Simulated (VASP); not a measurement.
# SiB3 (P6mm) in VASP: relaxation of cell and atoms with PBE

Aim: the relaxation of cell and atoms of SiB3 with PBE.

Program: VASP 6.6.1. These are calculated values, not measurements. Logs are shortened: lines on timing, memory, paths and dates and some standing lists are left out, and cuts for length are marked.

### Step 1. The cell of the first run

The structure is hexagonal, space group P6mm (No. 183). Conventional cell: a = 4.211 Å, b = 4.211 Å, c = 5.973 Å, α = 90.00°, β = 90.00°, γ = 120.00°. Si (site symmetry 3m) has 3 B at 1.74 Å within 2.3 Å. Within 2.0 Å of B (site symmetry m) lie 4 B at 1.52 to 1.59 Å and 1 Si at 1.74 Å.

The cell was generated, and may not be a known phase.

### Step 2. Relaxation of cell and atoms, PBE

Contents of INCAR:

```
SYSTEM = SiB3
PREC = Accurate
ENCUT = 500
EDIFF = 1E-7
ISMEAR = 0
SIGMA = 0.2
LREAL = .FALSE.
LASPH = .TRUE.
NELM = 120
ALGO = Normal
ISIF = 3
LWAVE = .FALSE.
LCHARG = .FALSE.
GGA = PE
IBRION = 2
NSW = 36
EDIFFG = -0.08
GGA_COMPAT = .FALSE.
NELMIN = 4
```

Contents of KPOINTS:

```
regular mesh
0
G
  5 5 3
  0 0 0
```

Contents of POSCAR:

```
SiB3
1.0
    4.2114629200      0.0000000000      0.0000000000
   -2.1057314600      3.6472338800      0.0000000000
    0.0000000000      0.0000000000      5.9728390700
Si B
2 6
Direct
    0.3333333300      0.6666666700      0.9865977900
    0.6666666700      0.3333333300      0.9865977900
    0.7921703000      0.2078297000      0.7388712900
    0.7921703000      0.5843406000      0.7388712900
    0.4156594000      0.2078297000      0.7388712900
    0.2078297000      0.7921703000      0.7388712900
    0.2078297000      0.4156594000      0.7388712900
    0.5843406000      0.7921703000      0.7388712900
```

Potentials or basis: VASP PAW PBE potentials, release 64 (Si, B).

Command:

```console
> cat potpaw_PBE.64/Si/POTCAR potpaw_PBE.64/B/POTCAR > POTCAR
> mpirun -np 1 vasp_std > vasp.out
```

OUTCAR:

```text
SYSTEM = SiB3
   PREC = Accurate
   ENCUT = 500
   EDIFF = 1E-7
   ISMEAR = 0
   LREAL = .FALSE.
   LASPH = .TRUE.
   NELM = 120
   ISIF = 3
   GGA = PE
   IBRION = 2
   NSW = 36
   EDIFFG = -0.08
   NELMIN = 4

 ion  position               nearest neighbor table
   1  0.333  0.667  0.987-   6 1.74   8 1.74   7 1.74   2 2.43   2 2.43   2 2.43   4 2.59   5 2.59
                             3 2.59   3 2.59   4 2.59   5 2.59
   2  0.667  0.333  0.987-   3 1.74   5 1.74   4 1.74   1 2.43   1 2.43   1 2.43   7 2.59   8 2.59
                             6 2.59   6 2.59   7 2.59   8 2.59
   3  0.792  0.208  0.739-   7 1.52   8 1.52   5 1.59   4 1.59   2 1.74   1 2.59   1 2.59
   4  0.792  0.584  0.739-   6 1.52   8 1.52   3 1.59   5 1.59   2 1.74   1 2.59   1 2.59
   5  0.416  0.208  0.739-   7 1.52   6 1.52   3 1.59   4 1.59   2 1.74   1 2.59   1 2.59
   6  0.208  0.792  0.739-   4 1.52   5 1.52   8 1.59   7 1.59   1 1.74   2 2.59   2 2.59
   7  0.208  0.416  0.739-   3 1.52   5 1.52   6 1.59   8 1.59   1 1.74   2 2.59   2 2.59
   8  0.584  0.792  0.739-   4 1.52   3 1.52   6 1.59   7 1.59   1 1.74   2 2.59   2 2.59

  LATTYP: Found a hexagonal cell.
 ALAT       =     4.2114629200
 C/A-ratio  =     1.4182338022

  Lattice vectors:

 A1 = (   4.2114629200,   0.0000000000,   0.0000000000)
 A2 = (  -2.1057314600,   3.6472338800,   0.0000000000)
 A3 = (   0.0000000000,   0.0000000000,   5.9728390700)

Analysis of symmetry for initial positions (statically):
=====================================================================
 Subroutine PRICEL returns:
 Original cell was already a primitive cell.

 Routine SETGRP: Setting up the symmetry group for a
 hexagonal supercell.

 Subroutine GETGRP returns: Found 12 space group operations
 (whereof 12 operations were pure point group operations)
 out of a pool of 24 trial point group operations.

The static configuration has the point symmetry C_6v.

Analysis of symmetry for dynamics (positions and initial velocities):
=====================================================================
 Subroutine PRICEL returns:
 Original cell was already a primitive cell.

 Routine SETGRP: Setting up the symmetry group for a
 hexagonal supercell.

 Subroutine GETGRP returns: Found 12 space group operations
 (whereof 12 operations were pure point group operations)
 out of a pool of 24 trial point group operations.

The dynamic configuration has the point symmetry C_6v.

 Subroutine INISYM returns: Found 12 space group operations
 (whereof 12 operations are pure point group operations),
 and found     1 'primitive' translations

----------------------------------------------------------------------------------------

                                     Primitive cell

  volume of cell :      91.7439

  direct lattice vectors                    reciprocal lattice vectors
     4.211462920  0.000000000  0.000000000     0.237447181  0.137090194  0.000000000
    -2.105731460  3.647233880  0.000000000     0.000000000  0.274180388  0.000000000
     0.000000000  0.000000000  5.972839070     0.000000000  0.000000000  0.167424568

  length of vectors
     4.211462920  4.211462924  5.972839070     0.274180388  0.274180388  0.167424568

  position of ions in fractional coordinates (direct lattice)
     0.333333330  0.666666670  0.986597790
     0.666666670  0.333333330  0.986597790
     0.792170300  0.207829700  0.738871290
     0.792170300  0.584340600  0.738871290
     0.415659400  0.207829700  0.738871290
     0.207829700  0.792170300  0.738871290
     0.207829700  0.415659400  0.738871290
     0.584340600  0.792170300  0.738871290

  ion indices of the primitive-cell ions
   primitive index   ion index
                 1           1
                 2           2
                 3           3
                 4           4
                 5           5
                 6           6
                 7           7
                 8           8

----------------------------------------------------------------------------------------

 KPOINTS: regular mesh

Automatic generation of k-mesh.
 Grid dimensions read from file:
 generate k-points for:    5    5    3

 Generating k-lattice:

  Cartesian coordinates                     Fractional coordinates (reciprocal lattice)
     0.047489436  0.027418039  0.000000000     0.200000000  0.000000000  0.000000000
     0.000000000  0.054836078  0.000000000     0.000000000  0.200000000  0.000000000
     0.000000000  0.000000000  0.055808189     0.000000000  0.000000000  0.333333333

  Length of vectors
     0.054836078  0.054836078  0.055808189

  Shift w.r.t. Gamma in fractional coordinates (k-lattice)
     0.000000000  0.000000000  0.000000000

 Subroutine IBZKPT returns following result:
 ===========================================

 Found     10 irreducible k-points:

 Following reciprocal coordinates:
            Coordinates               Weight
  0.000000  0.000000  0.000000      1.000000
  0.200000 -0.000000  0.000000      6.000000
  0.400000  0.000000  0.000000      6.000000
  0.200000  0.200000  0.000000      6.000000
  0.400000  0.200000  0.000000      6.000000
  0.000000  0.000000  0.333333      2.000000
  0.200000 -0.000000  0.333333     12.000000
  0.400000  0.000000  0.333333     12.000000
  0.200000  0.200000  0.333333     12.000000
  0.400000  0.200000  0.333333     12.000000
   k-points           NKPTS =     10   k-points in BZ     NKDIM =     10   number of bands    NBANDS=     18
   number of dos      NEDOS =    301   number of ions     NIONS =      8
   total plane-waves  NPLWV =  49152
   dimension x,y,z NGX =    32 NGY =   32 NGZ =   48
   dimension x,y,z NGXF=    64 NGYF=   64 NGZF=   96
   ions per type =               2   6
   NGX,Y,Z   is equivalent  to a cutoff of  12.63, 12.63, 13.36 a.u.
   NGXF,Y,Z  is equivalent  to a cutoff of  25.26, 25.26, 26.72 a.u.
 SYSTEM =  SiB3
   PREC   = accura    normal or accurate (medium, high low for compatibility)
   ISTART =      0    job   : 0-new  1-cont  2-samecut
   ICHARG =      2    charge: 1-file 2-atom 10-const
   ISPIN  =      1    spin polarized calculation?
   LNONCOLLINEAR =      F non collinear calculations
   LSORBIT =      F    spin-orbit coupling
   LASPH  =      T    aspherical Exc in radial PAW
   ENCUT  =  500.0 eV  36.75 Ry    6.06 a.u.   7.68  7.68 10.89*2*pi/ulx,y,z
   NELM   =    120;   NELMIN=  4; NELMDL= -5     # of ELM steps
   EDIFF  = 0.1E-06   stopping-criterion for ELM
   LREAL  =      F    real-space projection
   EDIFFG = -.8E-01   stopping-criterion for IOM
   NSW    =     36    number of steps for IOM
   IBRION =      2    ionic relax: 0-MD 1-quasi-New 2-CG
   NFREE  =      1    steps in history (QN), initial steepest desc. (CG)
   ISIF   =      3    stress and relaxation
   ISYM   =      2    0-nonsym 1-usesym 2-fastsym
   POTIM  = 0.5000    time-step for ionic-motion
   TEBEG  =    0.0;   TEEND  =   0.0 temperature during run
   PSTRESS=    0.0 pullay stress
   NELECT =      26.0000    total number of electrons
   NUPDOWN=      -1.0000    fix difference up-down
   EMIN   =  10.00;   EMAX   =-10.00  energy-range for DOS
   EFERMI =   0.00;   METHOD = LEGACY
   ISMEAR =     0;   SIGMA  =   0.20  broadening in eV -4-tet -1-fermi 0-gaus
   EFERMI_NEDOS =   21; number of points for ismear=-14 and -15
   IALGO  =     38    algorithm
   IMIX   =      4    mixing-type and parameters
     AMIX     =   0.40;   BMIX     =  1.00
     AMIX_MAG =   1.60;   BMIX_MAG =  1.00
  volume/ion in A,a.u.               =      11.47        77.39
  Fermi-wavevector in a.u.,A,eV,Ry     =   1.075326  2.032071 15.732770  1.156326
  Thomas-Fermi vector in A             =   2.211179
   LORBIT       =      0    0 simple, 1 ext, 2 COOP (PROOUT), +10 PAW based schemes
   GGA     = PE    functional components
   LHFCALC =     F    Hartree Fock is set to
   AEXX    =    0.0000 exact exchange contribution
   IVDW    =     0    specifies the selected vdW correction
   LEPSILON=     F    determine dielectric tensor
   LRPA    =     F    only Hartree local field effects (RPA)
 conjugate gradient relaxation of ions
 non-spin polarized calculation
 Gauss-broadening in eV      SIGMA  =   0.20
  energy-cutoff  :      500.00
  volume of cell :       91.74
 maximum number of plane-waves:      2362
 NGX is ok and might be reduce to    32
   NGX = 15   NGY = 15   NGZ = 21

--------------------------------------- Ionic step        1  -------------------------------------------

 number of electron      26.0000000 magnetization

 Free energy of the ion-electron system (eV)
  ---------------------------------------------------
  ext. energy  EPLUGINS =         0.00000000
  ---------------------------------------------------
  free energy    TOTEN  =       -34.03457708 eV

  energy without entropy =      -33.95618118  energy(sigma->0) =      -33.99537913

 E-fermi :   4.5404     XC(G=0):  -9.1225

 val. band max:        4.4557999119   @ k =   0.2000   0.2000   0.0000
 cond. band min:       4.6590043150   @ k =   0.4000   0.2000   0.3333
 fundamental gap:      0.2032044030
 Fermi energy:         4.5403861866

 k-point     1 :       0.0000    0.0000    0.0000
  band No.  band energies     occupation
      1     -14.0359      2.00000
      2      -7.8761      2.00000
      3      -6.6974      2.00000
      4      -6.6974      2.00000
      5      -5.6735      2.00000
      6      -3.9802      2.00000
[... 10 lines left out ...]
     17       9.4273      0.00000
     18       9.4273      0.00000
[... 306 lines left out ...]
  FREE ENERGIE OF THE ION-ELECTRON SYSTEM (eV)
  ---------------------------------------------------
  free  energy   TOTEN  =       -39.7272773359 eV

  energy  without entropy=      -39.6197485612  energy(sigma->0) =      -39.67351295

[... ionic steps 4 to 10 ...]

--------------------------------------- Ionic step       11  -------------------------------------------

 number of electron      25.9999998 magnetization

------------------------ aborting loop because EDIFF is reached ----------------------------------------

  FORCE on cell =-STRESS in cart. coord.  units (eV):
  Direction    XX          YY          ZZ          XY          YZ          ZX
  --------------------------------------------------------------------------------------
  -------------------------------------------------------------------------------------
  Total        0.5484230      0.5484230     -0.6742181      0.0000000      0.0000000      0.0000000
  in kB        7.2455769      7.2455769     -8.9075393      0.0000000      0.0000000      0.0000000
  external PRESSURE =       1.8612048 kB  Pullay stress =       0.0000000 kB
[... 69 lines left out ...]
  energy  without entropy=      -44.6533942395  energy(sigma->0) =      -44.69238723

--------------------------------------- Ionic step       13  -------------------------------------------

 number of electron      25.9999998 magnetization

 Free energy of the ion-electron system (eV)
  ---------------------------------------------------
  ext. energy  EPLUGINS =         0.00000000
  ---------------------------------------------------
  free energy    TOTEN  =       -44.73799482 eV

  energy without entropy =      -44.65699451  energy(sigma->0) =      -44.69749466

 E-fermi :   3.2075     XC(G=0):  -8.5427

 val. band max:        3.1100530164   @ k =   0.4000   0.2000   0.0000
 cond. band min:       3.2402929587   @ k =   0.4000   0.2000   0.3333
 fundamental gap:      0.1302399423
 Fermi energy:         3.2074935437

 k-point     1 :       0.0000    0.0000    0.0000
  band No.  band energies     occupation
      1     -11.5861      2.00000
      2      -6.2668      2.00000
      3      -6.2527      2.00000
      4      -5.4245      2.00000
      5      -5.4245      2.00000
      6      -3.2049      2.00000
[... 10 lines left out ...]
     17       5.9927      0.00000
     18       6.6715      0.00000
[... 222 lines left out ...]
  FREE ENERGIE OF THE ION-ELECTRON SYSTEM (eV)
  ---------------------------------------------------
  free  energy   TOTEN  =       -44.7379948166 eV

  energy  without entropy=      -44.6569945133  energy(sigma->0) =      -44.69749466

 reached required accuracy - stopping structural energy minimisation
```

Wall time 3.3 min (1 thread of Intel Xeon 8481C, shared host); peak memory 0.21 GiB.

What came out:

| Quantity | Value |
| --- | --- |
| Free energy | -44.7380 eV |
| Relaxed volume | 15.14 Å³/atom |
| Relaxed cell | a = 4.640 Å, b = 4.640 Å, c = 6.494 Å, α = 90.00°, β = 90.00°, γ = 120.00° |
| Space group after relaxing (to 0.1 Å) | P6mm (No. 183) |
| Energy gained by relaxing | 1337.9 meV/atom |
| Ionic steps | 13 |
| Pressure after relaxing | 0.1 GPa |
| Largest force after relaxing | 0.039 eV/Å |
| Band gap on the k mesh | zero (bands 13 and 14 overlap by 0.65 eV) |

Forces on the atoms (eV/Å):
```
Si   0.000  0.000 -0.031
Si   0.000  0.000 -0.031
B   -0.033  0.019  0.010
B    0.000 -0.038  0.010
B    0.033  0.019  0.010
B    0.033 -0.019  0.010
B    0.000  0.038  0.010
B   -0.033 -0.019  0.010
```

Stress tensor (GPa, compression positive):
```
 0.41  0.00  0.00
 0.00  0.41  0.00
 0.00  0.00 -0.57
```

The path:
```
step  energy change (eV)  largest force (eV/Å)  pressure (GPa)  volume (Å³)
   1              0.0000               17.0179           76.22        91.74
   2             -4.0231                1.5133          -12.73       184.78
   3             -5.6927                2.0962          -11.26       167.75
   4             -6.9617                2.5777           -9.41       155.01
   5             -9.6298                3.2966            4.25       120.64
   6             -9.6457                3.2441            9.30       115.11
   7             -9.6665                3.2820            6.54       117.94
   8            -10.1626                1.7733           -6.37       131.78
   9            -10.6350                0.4068           -3.29       125.79
  10            -10.6354                0.4262           -3.16       125.63
  11            -10.6940                0.3145            0.19       121.27
  12            -10.6968                0.1770           -0.44       122.01
  13            -10.7034                0.0391            0.08       121.08
```

Final structure:
```
Si B
1.0
     4.64005    0.00000    0.00000
    -2.32002    4.01840    0.00000
     0.00000    0.00000    6.49390
Si B
2 6
Cartesian
  0.0000 2.6789 0.3177
  2.3200 1.3395 0.3177
  3.1728 0.8471 4.6633
  2.3200 2.3242 4.6633
  1.4673 0.8471 4.6633
  -0.8528 3.1713 4.6633
  0.0000 1.6942 4.6633
  0.8528 3.1713 4.6633
```

Caveat: the volume moved by over 15 % at a fixed basis, so the end points are rough; the relaxation stopped at a loose force limit of 0.08 eV/Å, so its end isn't a converged minimum.

The gap in the log of VASP goes by the Fermi energy; the results here count the filled bands.